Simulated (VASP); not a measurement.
These are PW91 GGA, VASP's PBE PAW potentials (set 64) (plane waves; VASP) values and carry that method's errors.

The input files of a VASP run:

### INCAR
```
! general
SYSTEM  = TiS2
PREC    = Accurate
ENCUT   = 520
LREAL   = F
LASPH   = T

! electronic loop
EDIFF   = 1E-7
NELM    = 100
ALGO    = Normal
LMAXMIX = 4

! smearing
ISMEAR  = -5

! functional
GGA     = 91

! ions
ISIF    = 2

! output
LWAVE   = F
LCHARG  = T
LORBIT  = 11
NEDOS   = 601

! other
LEFG    = T
```

POSCAR:
```
TiS2
1
    1.7087196036    -2.9595895447     0.0000000000
    1.7087196036     2.9595895447     0.0000000000
    0.0000000000     0.0000000000     6.3660073488
Ti S
1 2
Direct
  0.0000000000   0.0000000000   0.0000000000
  0.3333330000   0.6666670000   0.2226251507
  0.6666670000   0.3333330000   0.7773748493
```

### KPOINTS
```
Automatic
0
gamma
12 12 6
```

POTCAR, in this order: Ti_sv S (PBE.64 set). Program: vasp_std.

What VASP printed:

File OUTCAR:
```
 ion  position               nearest neighbor table
   1  0.000  0.000  0.000-   2 2.43   3 2.43   3 2.43   2 2.43   3 2.43   2 2.43
   2  0.333  0.667  0.223-   1 2.43   1 2.43   1 2.43
   3  0.667  0.333  0.777-   1 2.43   1 2.43   1 2.43
  LATTYP: Found a hexagonal cell.
 ALAT       =     3.4174395323
 C/A-ratio  =     1.8628002891
 Subroutine PRICEL returns:
 Original cell was already a primitive cell.
 Subroutine GETGRP returns: Found 12 space group operations
The static configuration has the point symmetry D_3d.
The dynamic configuration has the point symmetry D_3d.
 Subroutine INISYM returns: Found 12 space group operations
 Subroutine IBZKPT returns following result:
 Found    100 irreducible k-points:

 Following reciprocal coordinates:
            Coordinates               Weight
  0.000000  0.000000  0.000000      1.000000
  0.083333  0.000000  0.000000      6.000000
  0.166667  0.000000  0.000000      6.000000
  0.250000  0.000000  0.000000      6.000000
  0.333333  0.000000  0.000000      6.000000
  0.416667 -0.000000  0.000000      6.000000
  0.500000  0.000000  0.000000      3.000000
...
```

**OSZICAR**
```
       N       E                     dE             d eps       ncg     rms          rms(c)
DAV:   1     0.208366914977E+03    0.20837E+03   -0.11879E+04  3200   0.148E+03
DAV:   2    -0.129512751730E+01   -0.20966E+03   -0.20810E+03  3544   0.373E+02
DAV:   3    -0.232483561997E+02   -0.21953E+02   -0.21895E+02  5000   0.110E+02
DAV:   4    -0.238671870018E+02   -0.61883E+00   -0.61858E+00  4256   0.193E+01
DAV:   5    -0.238937201627E+02   -0.26533E-01   -0.26532E-01  5096   0.333E+00    0.146E+01
DAV:   6    -0.211077857982E+02    0.27859E+01   -0.42444E+01  4504   0.529E+01    0.116E+01
DAV:   7    -0.203018485865E+02    0.80594E+00   -0.22193E+01  4496   0.338E+01    0.585E+00
DAV:   8    -0.200891123325E+02    0.21274E+00   -0.47487E+00  4072   0.171E+01    0.320E+00
DAV:   9    -0.199994169554E+02    0.89695E-01   -0.67156E-01  4288   0.626E+00    0.689E-01
DAV:  10    -0.199982781669E+02    0.11388E-02   -0.28495E-02  4032   0.142E+00    0.410E-01
DAV:  11    -0.200026337078E+02   -0.43555E-02   -0.26386E-02  4688   0.114E+00    0.430E-01
DAV:  12    -0.199987155774E+02    0.39181E-02   -0.18393E-02  4712   0.953E-01    0.825E-02
DAV:  13    -0.199988177444E+02   -0.10217E-03   -0.22264E-04  3432   0.128E-01    0.523E-02
DAV:  14    -0.199987153650E+02    0.10238E-03   -0.22989E-04  5064   0.104E-01    0.152E-02
DAV:  15    -0.199987075735E+02    0.77916E-05   -0.15868E-05  3648   0.286E-02    0.980E-03
DAV:  16    -0.199987044406E+02    0.31329E-05   -0.25268E-06  4944   0.901E-03    0.521E-03
DAV:  17    -0.199987035994E+02    0.84119E-06   -0.23150E-07  2672   0.397E-03    0.295E-03
DAV:  18    -0.199987044046E+02   -0.80521E-06   -0.71695E-08  2384   0.253E-03    0.113E-03
DAV:  19    -0.199987049972E+02   -0.59256E-06   -0.39146E-08  1968   0.130E-03    0.639E-04
DAV:  20    -0.199987054864E+02   -0.48917E-06   -0.23493E-08  1800   0.945E-04    0.980E-05
DAV:  21    -0.199987055030E+02   -0.16609E-07   -0.38340E-09  1680   0.447E-04
   1 F= -.19998706E+02 E0= -.19998706E+02  d E =0.000000E+00
```

### OUTCAR
```
------------------------ aborting loop because EDIFF is reached ----------------------------------------
  FORCE on cell =-STRESS in cart. coord.  units (eV):
  Direction    XX          YY          ZZ          XY          YZ          ZX
  --------------------------------------------------------------------------------------
  Total        0.0167799      0.0167799     -0.0021484      0.0000000     -0.0000000      0.0000000
  in kB        0.4175430      0.4175431     -0.0534603      0.0000000     -0.0000000      0.0000000
  external PRESSURE =       0.2605420 kB  Pullay stress =       0.0000000 kB
  volume of cell :       64.39
      direct lattice vectors                 reciprocal lattice vectors
     1.708719604 -2.959589545  0.000000000     0.292616763 -0.168942346  0.000000000
     1.708719604  2.959589545  0.000000000     0.292616763  0.168942346  0.000000000
     0.000000000  0.000000000  6.366007349     0.000000000  0.000000000  0.157084330
  FREE ENERGIE OF THE ION-ELECTRON SYSTEM (eV)
  ---------------------------------------------------
  free  energy   TOTEN  =       -19.9987055030 eV

  energy  without entropy=      -19.9987055030  energy(sigma->0) =      -19.99870550

 total charge

# of ion       s       p       d       tot
------------------------------------------
    1        2.188   6.191   1.794  10.173
    2        1.356   2.378   0.000   3.733
    3        1.356   2.378   0.000   3.733
--------------------------------------------------
tot          4.899  10.947   1.794  17.640

 Electric field gradients after diagonalization (V/A^2)
 (convention: |V_zz| > |V_xx| > |V_yy|)
----------------------------------------------------------------------
 ion       V_xx      V_yy      V_zz     asymmetry (V_yy - V_xx)/ V_zz
----------------------------------------------------------------------
   1       9.356     9.353   -18.709       0.000
   2       8.721     8.721   -17.442       0.000
   3       8.721     8.721   -17.442       0.000
```
(Selected blocks of OUTCAR.)

### OUTCAR
```
 val. band max:        4.1781499768   @ k =   0.0000   0.0000   0.0000

 cond. band min:       4.1426458960   @ k =   0.5000   0.0000   0.5000


 Fermi energy:         4.1563068454

 k-point     1 :       0.0000    0.0000    0.0000
  band No.  band energies     occupation
      1     -53.4147      2.00000
      2     -29.7538      2.00000
      3     -29.7035      2.00000
      4     -29.7035      2.00000
      5      -9.3817      2.00000
      6      -8.0428      2.00000
      7      -0.7219      2.00000
      8       1.3770      2.00000
      9       1.3770      2.00000
     10       3.4409      2.00000
     11       4.1781      1.96354
     12       4.1781      1.93530
     13       4.5793      0.00000
     14       4.5793      0.00000
     15       5.0593      0.00000
     16       7.6988      0.00000

 k-point     2 :       0.0833    0.0000    0.0000
  band No.  band energies     occupation
      1     -53.4140      2.00000
      2     -29.7522      2.00000
      3     -29.7120      2.00000
      4     -29.7055      2.00000
      5      -9.3019      2.00000
      6      -8.0203      2.00000
      7      -0.6260      2.00000
      8       1.1838      2.00000
      9       1.4061      2.00000
     10       3.4824      2.00000
     11       3.5531      2.00514
     12       3.7766      2.00820
     13       4.7422      0.00000
     14       4.9612      0.00000
     15       5.2164      0.00000
     16       7.4518      0.00000

 k-point     3 :       0.1667    0.0000    0.0000
  band No.  band energies     occupation
      1     -53.4118      2.00000
      2     -29.7477      2.00000
      3     -29.7350      2.00000
      4     -29.7107      2.00000
      5      -9.0737      2.00000
      6      -7.9580      2.00000
      7      -0.3506      2.00000
      8       0.7866      2.00000
      9       1.4755      2.00000
     10       2.3681      2.00000
     11       3.2931      2.00000
     12       3.6155      2.00000
     13       4.6790      0.00000
...
```

Without a dispersion term in the relaxation, distances and binding between the weakly bound layers, chains or molecules are unreliable, and so is what depends on them. For a metal the tetrahedron method with Blöchl corrections gives inexact stress and forces.

The compound is TiS2 in the 1T layered structure. It was relaxed first, which changed the volume by +12 %.
